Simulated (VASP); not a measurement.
# B27N26 (a cell with a defect) in VASP: single point with PBE

Aim: the single point of B27N26 (a cell with a defect) with PBE.

All numbers are computed with VASP 6.6.1; they aren't measurements. Logs are shortened: lines on timing, memory, paths and dates and some standing lists are left out, and cuts for length are marked.

**1. The cell of the first run**

The cell holds a defect, 53 atoms: a = 7.669 Å, b = 7.669 Å, c = 7.669 Å, α = 60.00°, β = 60.00°, γ = 60.00°.

**2. Single point, PBE**

Contents of INCAR:

```
SYSTEM = B27N26
PREC = Accurate ; ENCUT = 520
EDIFF = 1E-6 ; ISMEAR = 0
SIGMA = 0.01 ; LREAL = Auto
LASPH = .True. ; NELM = 60
ALGO = Normal ; ISIF = 2
LWAVE = .False. ; LCHARG = .False.
GGA = PE ; NELECT = 208.0
NBANDS = 138 ; LUSENCCL = .False.
```

Contents of KPOINTS:

```
Automatic mesh
0
Gamma
  2 2 2
  0 0 0
```

Contents of POSCAR:

```
B27N26
1.0
    0.0000000000      5.4225000000     -5.4225000000
    5.4225000000      5.4225000000      0.0000000000
    5.4225000000      0.0000000000     -5.4225000000
B N
27 26
Direct
    0.3517400548     -0.0552201645      0.3517400548
    0.3517400548      0.3517400548      0.3517400548
    0.3352954411      0.6647045589      0.3352954411
   -0.0552201645      0.3517400548      0.3517400548
   -0.0020099836      0.6670161192      0.3370038480
   -0.0020099836     -0.0020099836      0.3370038480
    0.6647045589      0.6647045589      0.3352954411
    0.6670161192     -0.0020099836      0.3370038480
    0.6647045589      0.3352954411      0.3352954411
    0.3517400548      0.3517400548     -0.0552201645
    0.3370038480      0.6670161192     -0.0020099836
    0.3370038480     -0.0020099836     -0.0020099836
   -0.0020099836      0.6670161192     -0.0020099836
    0.0000000000      0.0000000000      0.0000000000
   -0.0020099836      0.3370038480     -0.0020099836
    0.6670161192     -0.0020099836     -0.0020099836
    0.6670161192      0.3370038480     -0.0020099836
    0.6673989385      0.6673989385     -0.0021968154
    0.3352954411      0.6647045589      0.6647045589
    0.3370038480     -0.0020099836      0.6670161192
    0.3352954411      0.3352954411      0.6647045589
   -0.0020099836     -0.0020099836      0.6670161192
   -0.0020099836      0.3370038480      0.6670161192
   -0.0021968154      0.6673989385      0.6673989385
    0.6647045589      0.3352954411      0.6647045589
    0.6673989385      0.6673989385      0.6673989385
    0.6673989385     -0.0021968154      0.6673989385
    0.2498937578      0.5810175528      0.2498937578
    0.2498937578      0.9191949316      0.2498937578
    0.9191949316      0.5810175528      0.2498937578
    0.9164548312      0.9164548312      0.2506355065
    0.9191949316      0.2498937578      0.2498937578
    0.5810175528      0.9191949316      0.2498937578
    0.5810175528      0.2498937578      0.2498937578
    0.5832410797      0.5832410797      0.2502767609
    0.2498937578      0.5810175528      0.9191949316
    0.2506355065      0.9164548312      0.9164548312
    0.2498937578      0.2498937578      0.9191949316
    0.9164548312      0.9164548312      0.9164548312
    0.9164548312      0.2506355065      0.9164548312
    0.9164115686      0.5835884314      0.9164115686
    0.5810175528      0.2498937578      0.9191949316
    0.5835884314      0.5835884314      0.9164115686
    0.5835884314      0.9164115686      0.9164115686
    0.2498937578      0.9191949316      0.5810175528
    0.2498937578      0.2498937578      0.5810175528
    0.2502767609      0.5832410797      0.5832410797
    0.9191949316      0.2498937578      0.5810175528
    0.9164115686      0.5835884314      0.5835884314
    0.9164115686      0.9164115686      0.5835884314
    0.5832410797      0.5832410797      0.5832410797
    0.5835884314      0.9164115686      0.5835884314
    0.5832410797      0.2502767609      0.5832410797
```

Potentials or basis: VASP PAW PBE potentials, release 64 (B, N).

Command:

```bash
> cat potpaw_PBE.64/B/POTCAR potpaw_PBE.64/N/POTCAR > POTCAR
> mpirun -np 1 vasp_std > vasp.out
```

OUTCAR:

```text
SYSTEM = B27N26
   PREC = Accurate
   ENCUT = 520
   EDIFF = 1E-6
   ISMEAR = 0
   LREAL = Auto
   LASPH = .True.
   NELM = 60
   ISIF = 2
   GGA = PE
   NELECT = 208.0

 ion  position               nearest neighbor table
   1  0.352  0.945  0.352-  29 1.47  33 1.47  45 1.47
   2  0.352  0.352  0.352-  28 1.47  34 1.47  46 1.47
   3  0.335  0.665  0.335-  35 1.55  47 1.55  28 1.59  29 1.59
   4  0.945  0.352  0.352-  32 1.47  30 1.47  48 1.47
   5  0.998  0.667  0.337-  49 1.54  31 1.56  28 1.58  30 1.58
   6  0.998  0.998  0.337-  50 1.54  31 1.56  29 1.58  32 1.58
   7  0.665  0.665  0.335-  35 1.55  51 1.55  30 1.59  33 1.59
   8  0.667  0.998  0.337-  52 1.54  31 1.56  34 1.58  33 1.58
   9  0.665  0.335  0.335-  35 1.55  53 1.55  34 1.59  32 1.59
  10  0.352  0.352  0.945-  38 1.47  36 1.47  42 1.47
  11  0.337  0.667  0.998-  43 1.54  37 1.56  28 1.58  36 1.58
  12  0.337  0.998  0.998-  44 1.54  37 1.56  29 1.58  38 1.58
  13  0.998  0.667  0.998-  41 1.54  39 1.56  30 1.58  36 1.58
  14  0.000  0.000  0.000-  39 1.57  37 1.57  31 1.57  40 1.57
  15  0.998  0.337  0.998-  41 1.54  40 1.56  32 1.58  38 1.58
  16  0.667  0.998  0.998-  44 1.54  39 1.56  42 1.58  33 1.58
[... 35 lines left out ...]
  52  0.584  0.916  0.584-   8 1.54  20 1.54  26 1.56  27 1.56
  53  0.583  0.250  0.583-  25 1.55  21 1.55   9 1.55  27 1.58

  LATTYP: Found a face centered cubic cell.
 ALAT       =    10.8450000000

  Lattice vectors:

 A1 = (   0.0000000000,   5.4225000000,  -5.4225000000)
 A2 = (   5.4225000000,   5.4225000000,   0.0000000000)
 A3 = (   5.4225000000,   0.0000000000,  -5.4225000000)

Analysis of symmetry for initial positions (statically):
=====================================================================
 Subroutine PRICEL returns:
 Original cell was already a primitive cell.

 Routine SETGRP: Setting up the symmetry group for a
 face centered cubic supercell.

 Subroutine GETGRP returns: Found 24 space group operations
 (whereof 24 operations were pure point group operations)
 out of a pool of 48 trial point group operations.

The static configuration has the point symmetry T_d .

Analysis of symmetry for dynamics (positions and initial velocities):
=====================================================================
 Subroutine PRICEL returns:
 Original cell was already a primitive cell.

 Routine SETGRP: Setting up the symmetry group for a
 face centered cubic supercell.

 Subroutine GETGRP returns: Found 24 space group operations
 (whereof 24 operations were pure point group operations)
 out of a pool of 48 trial point group operations.

The dynamic configuration has the point symmetry T_d .

 Subroutine INISYM returns: Found 24 space group operations
 (whereof 24 operations are pure point group operations),
 and found     1 'primitive' translations

----------------------------------------------------------------------------------------

                                     Primitive cell

  volume of cell :     318.8810

  direct lattice vectors                    reciprocal lattice vectors
     0.000000000  5.422500000 -5.422500000    -0.092208391  0.092208391 -0.092208391
     5.422500000  5.422500000  0.000000000     0.092208391  0.092208391  0.092208391
     5.422500000  0.000000000 -5.422500000     0.092208391 -0.092208391 -0.092208391

  length of vectors
     7.668573042  7.668573042  7.668573042     0.159709618  0.159709618  0.159709618

  position of ions in fractional coordinates (direct lattice)
     0.351740055  0.944779836  0.351740055
     0.351740055  0.351740055  0.351740055
     0.335295441  0.664704559  0.335295441
     0.944779836  0.351740055  0.351740055
     0.997990016  0.667016119  0.337003848
     0.997990016  0.997990016  0.337003848
[... 45 lines left out ...]
     0.583588431  0.916411569  0.583588431
     0.583241080  0.250276761  0.583241080

  ion indices of the primitive-cell ions
   primitive index   ion index
                 1           1
                 2           2
                 3           3
                 4           4
                 5           5
                 6           6
[... 45 lines left out ...]
                52          52
                53          53

----------------------------------------------------------------------------------------

 KPOINTS: Automatic mesh

Automatic generation of k-mesh.
 Grid dimensions read from file:
 generate k-points for:    2    2    2

 Generating k-lattice:

  Cartesian coordinates                     Fractional coordinates (reciprocal lattice)
    -0.046104195  0.046104195 -0.046104195     0.500000000  0.000000000  0.000000000
     0.046104195  0.046104195  0.046104195     0.000000000  0.500000000  0.000000000
     0.046104195 -0.046104195 -0.046104195     0.000000000  0.000000000  0.500000000

  Length of vectors
     0.079854809  0.079854809  0.079854809

  Shift w.r.t. Gamma in fractional coordinates (k-lattice)
     0.000000000  0.000000000  0.000000000

 Subroutine IBZKPT returns following result:
 ===========================================

 Found      3 irreducible k-points:

 Following reciprocal coordinates:
            Coordinates               Weight
  0.000000  0.000000  0.000000      1.000000
  0.500000  0.000000  0.000000      4.000000
  0.500000  0.500000  0.000000      3.000000
   k-points           NKPTS =      3   k-points in BZ     NKDIM =      3   number of bands    NBANDS=    138
   number of dos      NEDOS =    301   number of ions     NIONS =     53
   total plane-waves  NPLWV = 216000
   dimension x,y,z NGX =    60 NGY =   60 NGZ =   60
   dimension x,y,z NGXF=   120 NGYF=  120 NGZF=  120
   ions per type =              27  26
   NGX,Y,Z   is equivalent  to a cutoff of  13.01, 13.01, 13.01 a.u.
   NGXF,Y,Z  is equivalent  to a cutoff of  26.01, 26.01, 26.01 a.u.
 SYSTEM =  B27N26
   PREC   = accura    normal or accurate (medium, high low for compatibility)
   ISTART =      0    job   : 0-new  1-cont  2-samecut
   ICHARG =      2    charge: 1-file 2-atom 10-const
   ISPIN  =      1    spin polarized calculation?
   LNONCOLLINEAR =      F non collinear calculations
   LSORBIT =      F    spin-orbit coupling
   LASPH  =      T    aspherical Exc in radial PAW
   ENCUT  =  520.0 eV  38.22 Ry    6.18 a.u.  14.26 14.26 14.26*2*pi/ulx,y,z
   NELM   =     60;   NELMIN=  2; NELMDL= -5     # of ELM steps
   EDIFF  = 0.1E-05   stopping-criterion for ELM
   LREAL  =      T    real-space projection
   EDIFFG = 0.1E-04   stopping-criterion for IOM
   NSW    =      0    number of steps for IOM
   IBRION =     -1    ionic relax: 0-MD 1-quasi-New 2-CG
   NFREE  =      0    steps in history (QN), initial steepest desc. (CG)
   ISIF   =      2    stress and relaxation
   ISYM   =      2    0-nonsym 1-usesym 2-fastsym
   POTIM  = 0.5000    time-step for ionic-motion
   TEBEG  =    0.0;   TEEND  =   0.0 temperature during run
   PSTRESS=    0.0 pullay stress
   NELECT =     208.0000    total number of electrons
   NUPDOWN=      -1.0000    fix difference up-down
   EMIN   =  10.00;   EMAX   =-10.00  energy-range for DOS
   EFERMI =   0.00;   METHOD = LEGACY
   ISMEAR =     0;   SIGMA  =   0.01  broadening in eV -4-tet -1-fermi 0-gaus
   EFERMI_NEDOS =   21; number of points for ismear=-14 and -15
   IALGO  =     38    algorithm
   IMIX   =      4    mixing-type and parameters
     AMIX     =   0.40;   BMIX     =  1.00
     AMIX_MAG =   1.60;   BMIX_MAG =  1.00
  volume/ion in A,a.u.               =       6.02        40.60
  Fermi-wavevector in a.u.,A,eV,Ry     =   1.419776  2.682987 27.426118  2.015763
  Thomas-Fermi vector in A             =   2.540761
   LORBIT       =      0    0 simple, 1 ext, 2 COOP (PROOUT), +10 PAW based schemes
   GGA     = PE    functional components
   LHFCALC =     F    Hartree Fock is set to
   AEXX    =    0.0000 exact exchange contribution
   IVDW    =     0    specifies the selected vdW correction
   LEPSILON=     F    determine dielectric tensor
   LRPA    =     F    only Hartree local field effects (RPA)
 non-spin polarized calculation
 Gauss-broadening in eV      SIGMA  =   0.01
  energy-cutoff  :      520.00
  volume of cell :      318.88
 maximum number of plane-waves:      8616
 NGX is ok and might be reduce to    60
   NGX = 29   NGY = 29   NGZ = 29

 number of electron     207.9999979 magnetization

 Free energy of the ion-electron system (eV)
  ---------------------------------------------------
  ext. energy  EPLUGINS =         0.00000000
  ---------------------------------------------------
  free energy    TOTEN  =      -482.19709744 eV

  energy without entropy =     -482.19709744  energy(sigma->0) =     -482.19709744

 E-fermi :   7.0559     XC(G=0): -12.5727

 val. band max:        6.9509922692   @ k =   0.0000   0.0000   0.0000
 cond. band min:       7.9290434627   @ k =   0.0000   0.0000   0.0000
 fundamental gap:      0.9780511935
 Fermi energy:         7.0558945333

 k-point     1 :       0.0000    0.0000    0.0000
  band No.  band energies     occupation
      1     -13.0112      2.00000
      2     -10.7822      2.00000
      3     -10.7822      2.00000
      4     -10.7822      2.00000
      5     -10.5524      2.00000
      6     -10.5524      2.00000
[... 108 lines left out ...]
    115      14.8758      0.00000
    116      14.8758      0.00000

 k-point     2 :       0.5000    0.0000    0.0000
  band No.  band energies     occupation
      1     -12.4889      2.00000
      2     -12.2311      2.00000
      3     -10.9629      2.00000
      4     -10.9629      2.00000
      5     -10.6356      2.00000
      6     -10.6191      2.00000
[... 108 lines left out ...]
    115      15.1548      0.00000
    116      15.1548      0.00000

 k-point     3 :       0.5000    0.5000    0.0000
  band No.  band energies     occupation
      1     -12.3079      2.00000
      2     -12.0169      2.00000
      3     -11.4063      2.00000
      4     -11.4063      2.00000
      5     -11.2836      2.00000
      6     -10.9915      2.00000
[... 108 lines left out ...]
    115      15.4262      0.00000
    116      15.6840      0.00000
 [bands above 116 left out]

------------------------ aborting loop because EDIFF is reached ----------------------------------------

  FORCE on cell =-STRESS in cart. coord.  units (eV):
  Direction    XX          YY          ZZ          XY          YZ          ZX
  --------------------------------------------------------------------------------------
  -------------------------------------------------------------------------------------
  Total      -21.2019375    -21.2019375    -21.2019375      0.0000000     -0.0000000     -0.0000000
  in kB     -106.5264501   -106.5264501   -106.5264501      0.0000000     -0.0000000     -0.0000000
  external PRESSURE =    -106.5264501 kB  Pullay stress =       0.0000000 kB

 VOLUME and BASIS-vectors are now :
 -----------------------------------------------------------------------------
  energy-cutoff  :      520.00
  volume of cell :      318.88
      direct lattice vectors                 reciprocal lattice vectors
     0.000000000  5.422500000 -5.422500000    -0.092208391  0.092208391 -0.092208391
     5.422500000  5.422500000  0.000000000     0.092208391  0.092208391  0.092208391
     5.422500000  0.000000000 -5.422500000     0.092208391 -0.092208391 -0.092208391

 POSITION                                       TOTAL-FORCE (eV/Angst)
 -----------------------------------------------------------------------------------
      7.03038      7.03038     -3.81462         0.012950      0.012950      0.012950
      3.81462      3.81462     -3.81462        -0.012950     -0.012950      0.012950
      5.42250      5.42250     -3.63628        -0.000000      0.000000      0.021860
      3.81462      7.03038     -7.03038        -0.012950      0.012950     -0.012950
      5.44430      9.02850     -7.23900        -0.004729      0.005454      0.005454
      7.23900     10.82320     -7.23900        -0.005454      0.004729      0.005454
[... 45 lines left out ...]
      8.13375      8.13375     -6.32902         0.000000      0.000000     -0.001502
      4.51975      4.51975     -6.32525        -0.000858     -0.000858     -0.000858
 -----------------------------------------------------------------------------------
    total drift:                               -0.000002     -0.000003      0.000002

  FREE ENERGIE OF THE ION-ELECTRON SYSTEM (eV)
  ---------------------------------------------------
  free  energy   TOTEN  =      -482.1970974361 eV

  energy  without entropy=     -482.1970974361  energy(sigma->0) =     -482.19709744
```

Wall time 84 s (1 × NVIDIA H100 80GB with 1 thread of AMD EPYC 7R13 (Zen 3), shared host); peak memory 1.5 GiB.

Results:

```
Free energy   : -482.1971 eV
Largest force : 0.022 eV/Å
```

Forces in eV/Å, atoms in the order of the input:
```
B    0.013  0.013  0.013
B   -0.013 -0.013  0.013
B    0.000  0.000  0.022
B   -0.013  0.013 -0.013
B   -0.005  0.005  0.005
B   -0.005  0.005  0.005
B    0.000  0.022  0.000
B   -0.005  0.005  0.005
B   -0.022  0.000  0.000
B    0.013 -0.013 -0.013
B    0.005 -0.005  0.005
B    0.005 -0.005  0.005
B    0.005  0.005 -0.005
B    0.000  0.000  0.000
B   -0.005 -0.005 -0.005
B    0.005  0.005 -0.005
B   -0.005 -0.005 -0.005
B    0.003 -0.003 -0.003
B    0.022  0.000  0.000
B    0.005 -0.005  0.005
B    0.000 -0.022  0.000
B    0.005  0.005 -0.005
B   -0.005 -0.005 -0.005
B   -0.003  0.003 -0.003
B    0.000  0.000 -0.022
B   -0.003 -0.003  0.003
B    0.003  0.003  0.003
N    0.001  0.001  0.001
N   -0.001 -0.001  0.001
N    0.001  0.001  0.001
N   -0.003  0.003  0.003
N   -0.001 -0.001  0.001
N   -0.001  0.001 -0.001
N   -0.001  0.001 -0.001
N   -0.001  0.001  0.001
N    0.001  0.001  0.001
N    0.003 -0.003  0.003
N   -0.001 -0.001  0.001
N    0.003  0.003 -0.003
N   -0.003 -0.003 -0.003
N    0.000  0.000  0.002
N   -0.001  0.001 -0.001
N    0.000  0.002  0.000
N   -0.002  0.000  0.000
N    0.001 -0.001 -0.001
N    0.001 -0.001 -0.001
N    0.001 -0.001  0.001
N    0.001 -0.001 -0.001
N    0.002  0.000  0.000
N    0.000 -0.002  0.000
N    0.001  0.001 -0.001
N    0.000  0.000 -0.002
N   -0.001 -0.001 -0.001
```

Caveat: the k points lie up to 0.50 Å⁻¹ apart; the cell carries a net charge on a neutralising background, which shifts energy and pressure; the cell is charged against a uniform background, so pressure and absolute levels hang on convention.
